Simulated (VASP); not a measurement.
Calculation: PBE GGA, VASP's PBE PAW potentials (set 64) (plane waves; VASP 6.6.1).

Input for VASP

File KPOINTS:
```
Automatic mesh
0
Gamma
13 13 13
0 0 0
```

**INCAR**
```
# general
SYSTEM =TiN
PREC   =Accurate
ENCUT  =520   # plane-wave cut-off (eV)
LREAL  =.FALSE.   # projection in real space or not
LASPH  =.TRUE.
ISYM   =1

# electronic loop
EDIFF  =1E-6
NELM   =100
ALGO   =Normal
LMAXMIX=4   # l cut-off of mixed one-centre charges

# smearing
ISMEAR =1   # Methfessel-Paxton
SIGMA  =0.1

# functional
GGA    =PE   # PBE

# ions
ISIF   =2   # forces and stress, cell fixed

# output
LWAVE  =.FALSE.
LCHARG =.FALSE.
```

### POSCAR
```
TiN
1
    0.0000000000     2.1624000000     2.1624000000
    2.1624000000     0.0000000000     2.1624000000
    2.1624000000     2.1624000000     0.0000000000
Ti N
1 1
Direct
  0.0000000000   0.0000000000   0.0000000000
  0.5000000000   0.5000000000   0.5000000000
```

POTCAR, in this order: Ti_sv N (PBE.64 set). Program: vasp_std.

### Question
What will the output report for the number of irreducible k-points (NKPTS), number of bands (NBANDS), largest plane-wave count, number of space-group operations, FFT grid (NGX, NGY, NGZ)?

### Answer

| Item | Result |
|---|---|
| number of irreducible k-points (NKPTS) | 84 |
| number of bands (NBANDS) | 12 |
| largest plane-wave count | 556 |
| number of space-group operations | 48 |
| FFT grid (NGX, NGY, NGZ) | 24 × 24 × 24 |

The compound is TiN in the rock salt structure. The cell was not relaxed at this level. The run is one of a series of settings (ISYM = 1 against the base run), some of them coarse on purpose. The electron count is odd and the run is not spin-polarised, which forces a metal.
